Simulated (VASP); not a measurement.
Calculation: r2SCAN meta-GGA, VASP's PBE PAW potentials (set 64) (plane waves; VASP 6.6.1).

VASP input:

KPOINTS:
```
Automatic mesh
0
Gamma
11 11 1
0 0 0
```

INCAR:
```
ALGO = Normal
EDIFF = 1E-6
EDIFFG = -0.01
ENCUT = 520
IBRION = 2
ISIF = 4
ISMEAR = 0
LASPH = T
LCHARG = F
LMIXTAU = T
LREAL = F
LWAVE = F
METAGGA = R2SCAN
NELM = 100
NSW = 60
PREC = Accurate
SIGMA = 0.05
SYSTEM = C
```

**POSCAR**
```
C
1
    2.4640000000     0.0000000000     0.0000000000
   -1.2320000000     2.1338870000     0.0000000000
    0.0000000000     0.0000000000    16.0000000000
C
2
Direct
  0.0000000000   0.0000000000   0.5000000000
  0.6666670000   0.3333330000   0.5000000000
```

POTCAR, in this order: C (PBE.64 set). Program: vasp_std.

Output of the run:

**OSZICAR**
```
       N       E                     dE             d eps       ncg     rms          rms(c)
DAV:   1     0.520680524242E+02    0.52068E+02   -0.35485E+03   256   0.739E+02
DAV:   2    -0.182949404870E+02   -0.70363E+02   -0.61645E+02   344   0.140E+02
DAV:   3    -0.227837704993E+02   -0.44888E+01   -0.44888E+01   408   0.528E+01
DAV:   4    -0.228068855544E+02   -0.23115E-01   -0.23115E-01   360   0.378E+00
DAV:   5    -0.228069255791E+02   -0.40025E-04   -0.40025E-04   384   0.184E-01    0.579E+00
DAV:   6    -0.212705215916E+02    0.15364E+01   -0.10136E+00   312   0.768E+00    0.426E+00
DAV:   7    -0.195940719504E+02    0.16764E+01   -0.26829E-01   416   0.456E+00    0.106E+00
DAV:   8    -0.205288458826E+02   -0.93477E+00   -0.57504E-01   304   0.589E+00    0.106E+00
DAV:   9    -0.203032158421E+02    0.22563E+00   -0.43969E-02   368   0.210E+00    0.340E-01
DAV:  10    -0.199069495467E+02    0.39627E+00   -0.71192E-02   336   0.275E+00    0.138E-01
DAV:  11    -0.200021363605E+02   -0.95187E-01   -0.20083E-02   296   0.165E+00    0.849E-02
DAV:  12    -0.198402145772E+02    0.16192E+00   -0.21815E-02   328   0.186E+00    0.840E-02
DAV:  13    -0.197956120673E+02    0.44603E-01   -0.30879E-02   280   0.152E+00    0.157E-01
DAV:  14    -0.197984889410E+02   -0.28769E-02   -0.31127E-04   392   0.177E-01    0.157E-01
DAV:  15    -0.197809561241E+02    0.17533E-01   -0.49892E-04   336   0.248E-01    0.114E-01
DAV:  16    -0.198327624830E+02   -0.51806E-01   -0.19858E-02   320   0.127E+00    0.199E-01
DAV:  17    -0.198346066574E+02   -0.18442E-02   -0.29671E-04   336   0.187E-01    0.159E-01
DAV:  18    -0.198408444745E+02   -0.62378E-02   -0.17218E-03   312   0.495E-01    0.100E-01
DAV:  19    -0.198399196526E+02    0.92482E-03   -0.70281E-04   280   0.267E-01    0.408E-02
DAV:  20    -0.198398139919E+02    0.10566E-03   -0.46174E-03   304   0.727E-01    0.134E-01
DAV:  21    -0.198393011261E+02    0.51287E-03   -0.36402E-04   352   0.266E-01    0.976E-02
DAV:  22    -0.198389499379E+02    0.35119E-03   -0.15183E-04   304   0.169E-01    0.463E-02
DAV:  23    -0.198412969009E+02   -0.23470E-02   -0.27519E-04   328   0.247E-01    0.266E-02
DAV:  24    -0.198404227030E+02    0.87420E-03   -0.18630E-04   256   0.252E-01    0.172E-02
DAV:  25    -0.198398710979E+02    0.55161E-03   -0.84337E-04   256   0.413E-01    0.992E-03
DAV:  26    -0.198408252028E+02   -0.95410E-03   -0.92519E-05   256   0.162E-01    0.110E-02
DAV:  27    -0.198423612446E+02   -0.15360E-02   -0.90641E-04   256   0.398E-01    0.688E-03
DAV:  28    -0.198425549067E+02   -0.19366E-03   -0.12132E-05   312   0.461E-02    0.763E-03
DAV:  29    -0.198420901985E+02    0.46471E-03   -0.25773E-05   256   0.560E-02    0.495E-03
DAV:  30    -0.198431313890E+02   -0.10412E-02   -0.18439E-04   256   0.150E-01    0.224E-03
DAV:  31    -0.198431287010E+02    0.26880E-05   -0.21556E-06   360   0.161E-02    0.205E-03
DAV:  32    -0.198431355557E+02   -0.68546E-05   -0.55130E-07   272   0.787E-03    0.165E-03
DAV:  33    -0.198431218155E+02    0.13740E-04   -0.19068E-06   264   0.162E-02    0.119E-03
DAV:  34    -0.198431365793E+02   -0.14764E-04   -0.14622E-06   256   0.151E-02    0.201E-04
DAV:  35    -0.198431363097E+02    0.26960E-06   -0.98073E-08   280   0.432E-03
   1 F= -.19843136E+02 E0= -.19843136E+02  d E =-.198431E+02
       N       E                     dE             d eps       ncg     rms          rms(c)
DAV:   1    -0.198466162040E+02   -0.34796E-02   -0.13384E-01   288   0.319E+00    0.203E-01
DAV:   2    -0.198390491862E+02    0.75670E-02   -0.37941E-03   280   0.576E-01    0.125E-01
DAV:   3    -0.198421191243E+02   -0.30699E-02   -0.47382E-03   288   0.667E-01    0.259E-02
DAV:   4    -0.198433179834E+02   -0.11989E-02   -0.18065E-03   272   0.527E-01    0.222E-02
DAV:   5    -0.198410233011E+02    0.22947E-02   -0.11062E-03   312   0.409E-01    0.126E-02
DAV:   6    -0.198433684501E+02   -0.23451E-02   -0.69066E-04   256   0.313E-01    0.439E-03
DAV:   7    -0.198436845542E+02   -0.31610E-03   -0.12816E-04   272   0.131E-01    0.892E-03
DAV:   8    -0.198438934948E+02   -0.20894E-03   -0.74830E-05   272   0.104E-01    0.231E-03
DAV:   9    -0.198438627241E+02    0.30771E-04   -0.33217E-05   280   0.715E-02    0.337E-03
DAV:  10    -0.198439326108E+02   -0.69887E-04   -0.12460E-05   296   0.395E-02    0.163E-03
DAV:  11    -0.198437316727E+02    0.20094E-03   -0.27187E-05   256   0.701E-02    0.745E-04
DAV:  12    -0.198439361299E+02   -0.20446E-03   -0.27606E-05   280   0.741E-02    0.190E-03
DAV:  13    -0.198439483585E+02   -0.12229E-04   -0.52554E-06   368   0.320E-02    0.607E-04
DAV:  14    -0.198439383453E+02    0.10013E-04   -0.93527E-07   272   0.153E-02    0.255E-04
DAV:  15    -0.198439474381E+02   -0.90928E-05   -0.76614E-07   280   0.139E-02    0.215E-04
DAV:  16    -0.198439481542E+02   -0.71606E-06   -0.72009E-08   328   0.479E-03
   2 F= -.19843948E+02 E0= -.19843948E+02  d E =-.811844E-03
       N       E                     dE             d eps       ncg     rms          rms(c)
DAV:   1    -0.198439837422E+02   -0.36304E-04   -0.14217E-03   256   0.330E-01    0.208E-02
DAV:   2    -0.198439401388E+02    0.43603E-04   -0.34174E-05   256   0.482E-02    0.128E-02
DAV:   3    -0.198439346989E+02    0.54399E-05   -0.33905E-05   296   0.515E-02    0.256E-03
DAV:   4    -0.198439331445E+02    0.15544E-05   -0.79555E-06   256   0.356E-02    0.212E-03
DAV:   5    -0.198439190233E+02    0.14121E-04   -0.16677E-05   256   0.490E-02    0.237E-03
DAV:   6    -0.198439558350E+02   -0.36812E-04   -0.86131E-06   256   0.355E-02    0.921E-04
DAV:   7    -0.198439410308E+02    0.14804E-04   -0.32329E-06   264   0.245E-02    0.619E-04
DAV:   8    -0.198439586209E+02   -0.17590E-04   -0.24783E-06   256   0.224E-02    0.429E-04
DAV:   9    -0.198439582672E+02    0.35369E-06   -0.11276E-07   344   0.376E-03
   3 F= -.19843958E+02 E0= -.19843958E+02  d E =-.821958E-03
```

**OUTCAR**
```
------------------------ aborting loop because EDIFF is reached ----------------------------------------
  FORCE on cell =-STRESS in cart. coord.  units (eV):
  Direction    XX          YY          ZZ          XY          YZ          ZX
  --------------------------------------------------------------------------------------
  Total       -0.0123568     -0.0123568     -0.0135929     -0.0000000      0.0000000      0.0000000
  in kB       -0.2353346     -0.2353347     -0.2588744     -0.0000000      0.0000000      0.0000000
  external PRESSURE =      -0.2431812 kB  Pullay stress =       0.0000000 kB
  volume of cell :       84.13
      direct lattice vectors                 reciprocal lattice vectors
     2.458042668  0.000000000 -0.000000000     0.406827763  0.234882075  0.000000000
    -1.229021334  2.128727792  0.000000000     0.000000000  0.469764149  0.000000000
     0.000000000  0.000000000 16.077649481     0.000000000  0.000000000  0.062198147
 POSITION                                       TOTAL-FORCE (eV/Angst)
 -----------------------------------------------------------------------------------
      0.00000      0.00000      8.03882        -0.000000      0.000000      0.000000
      1.22902      0.70958      8.03882         0.000000      0.000000      0.000000
 -----------------------------------------------------------------------------------
    total drift:                               -0.000231      0.000133      0.000000
  FREE ENERGIE OF THE ION-ELECTRON SYSTEM (eV)
  ---------------------------------------------------
  free  energy   TOTEN  =       -19.8439582672 eV

  energy  without entropy=      -19.8439582672  energy(sigma->0) =      -19.84395827

 reached required accuracy - stopping structural energy minimisation
```
(Selected blocks of OUTCAR.)

**CONTCAR**
```
C
   1.00000000000000
     2.4580426683468191    0.0000000000000000   -0.0000000000000000
    -1.2290213341734095    2.1287277923545247    0.0000000000000000
     0.0000000000000000    0.0000000000000000   16.0776494813024584
  C
     2
Direct
     0.0000000000000000    0.0000000000000000    0.5000000000000000
     0.6666669999999968    0.3333330000000032    0.5000000000000000
```

### OUTCAR
```
 val. band max:       -3.2229221583   @ k =   0.3636   0.2727   0.0000

 cond. band min:      -1.6036616079   @ k =   0.3636   0.2727   0.0000


 Fermi energy:        -2.9611567226

 k-point     1 :       0.0000    0.0000    0.0000
  band No.  band energies     occupation
      1     -23.2427      2.00000
      2     -10.5234      2.00000
      3      -5.6305      2.00000
      4      -5.6305      2.00000
      5       1.2381      0.00000
      6       2.0885      0.00000
      7       2.3459      0.00000
      8       4.0384      0.00000

 k-point     2 :       0.0909    0.0000    0.0000
  band No.  band energies     occupation
      1     -23.0353      2.00000
      2     -10.2759      2.00000
      3      -6.4606      2.00000
      4      -6.0572      2.00000
      5       1.5082      0.00000
      6       2.3598      0.00000
      7       2.6187      0.00000
      8       4.3081      0.00000

 k-point     3 :       0.1818    0.0000    0.0000
  band No.  band energies     occupation
      1     -22.4158      2.00000
      2      -9.5413      2.00000
      3      -8.4855      2.00000
      4      -7.0153      2.00000
      5       2.3186      0.00000
      6       3.1718      0.00000
      7       3.4371      0.00000
      8       5.1131      0.00000

 k-point     4 :       0.2727    0.0000    0.0000
  band No.  band energies     occupation
      1     -21.3936      2.00000
      2     -10.9892      2.00000
      3      -8.3495      2.00000
      4      -8.0158      2.00000
      5       3.6662      0.00000
      6       4.4376      0.00000
      7       4.7986      0.00000
      8       4.8408      0.00000

 k-point     5 :       0.3636    0.0000    0.0000
  band No.  band energies     occupation
      1     -19.9908      2.00000
      2     -13.5334      2.00000
      3      -8.7801      2.00000
      4      -6.7906      2.00000
      5       2.0085      0.00000
      6       5.4350      0.00000
      7       5.7015      0.00000
...
```

The cell holds a wide vacuum, so values per volume refer to the whole cell.

The cell is graphene, a single flat sheet with vacuum, built from a generated structure. The 11 × 11 mesh misses the K point, where the valence and conduction bands touch, so the gap between the listed band edges is an artefact of the mesh: graphene is a semimetal without a gap at this level.
